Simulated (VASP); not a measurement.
Given:

```
CELL_PARAMETERS angstrom
      7.19719     0.00000     0.00000
      0.00000     2.93824     0.00000
      0.00000     0.00000    30.54438
ATOMIC_POSITIONS crystal
  Au 0.68596 0.25000 0.27021
  Au 0.01319 0.75000 0.28986
  Au 0.33218 0.25000 0.31447
  Au 0.65433 0.75000 0.34968
  Au 0.99671 0.25000 0.37446
  Au 0.32614 0.75000 0.40223
  Au 0.66460 0.25000 0.43115
  Au 0.99972 0.75000 0.45842
  Au 0.33308 0.25000 0.48591
  Au 0.66692 0.75000 0.51409
  Au 0.00028 0.25000 0.54158
  Au 0.33540 0.75000 0.56885
  Au 0.67386 0.25000 0.59777
  Au 0.00329 0.75000 0.62554
  Au 0.34567 0.25000 0.65032
  Au 0.66782 0.75000 0.68553
  Au 0.98681 0.25000 0.71014
  Au 0.31404 0.75000 0.72979
```

All values below come from PBE GGA, VASP's PBE PAW potentials (set 64) (plane waves; VASP). Settings: PREC = Normal, LREAL = Auto, 400 eV cut-off, 4×9×1 Γ-centred mesh, first-order Methfessel-Paxton smearing of 0.10 eV, potentials Au.

Unless said otherwise, spin-orbit coupling is left out, though it shifts the bands of the heavy elements here.

Problem. What does the run give for the energy per atom (σ→0), band gap (on the k-mesh) with the smallest direct gap where there is one?

Solution. 
```json
{
 "band gap (on the k-mesh)": "none (metal, semimetal or under 0.01 eV)",
 "energy per atom (σ→0)": "-3.105 eV/atom"
}
```

The cell is a thin slab with vacuum, built from Au (fcc): (211) face.
